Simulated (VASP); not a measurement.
Data:

```
P
1.0
    1.68150    -4.65932     0.00000
    1.68150     4.65932     0.00000
    0.00000     0.00000     3.47314
P
4
Direct
  0.11730   0.88270   0.95748
  0.38270   0.61730   0.45748
  0.61730   0.38270   0.54252
  0.88270   0.11730   0.04252
```

Computed with PBE GGA, VASP's PBE PAW potentials (set 64) (plane waves; VASP). Numerical set-up: 500 eV cut-off, 10×10×9 Γ-centred mesh, first-order Methfessel-Paxton smearing of 0.10 eV, potentials P.

Energy and stress use the plane-wave basis of the starting cell. The starting cell is already compressed, with a pressure of about 20 GPa.

Question: The ions, cell shape and volume at an external pressure of 30.0 GPa are relaxed. What does this cell relax into?

Answer: 
```
P
1.0
    1.62757    -4.60407     0.00000
    1.62757     4.60407     0.00000
    0.00000     0.00000     3.29060
P
4
Direct
  0.12007   0.87993   0.98716
  0.37993   0.62007   0.48716
  0.62007   0.37993   0.51284
  0.87993   0.12007   0.01284
```
Space group Cmce (64), at a tolerance of 0.03 Å. The cell is nearly simple cubic. The relaxation stopped once forces were below 0.02 eV/Å, with energy and volume still drifting, so the small remaining distortion isn't reliable.

Question: How do energy and volume change from the first to the last step?

Answer: The energy (σ→0) changes by +196.3 meV/atom and the volume by -9.4 %, in 18 ionic steps.

The run starts from phosphorus in the black structure and relaxes it under an external pressure of 30 GPa, which takes it close to the simple cubic structure. Symmetry was kept, so distortions that lower it aren't found.
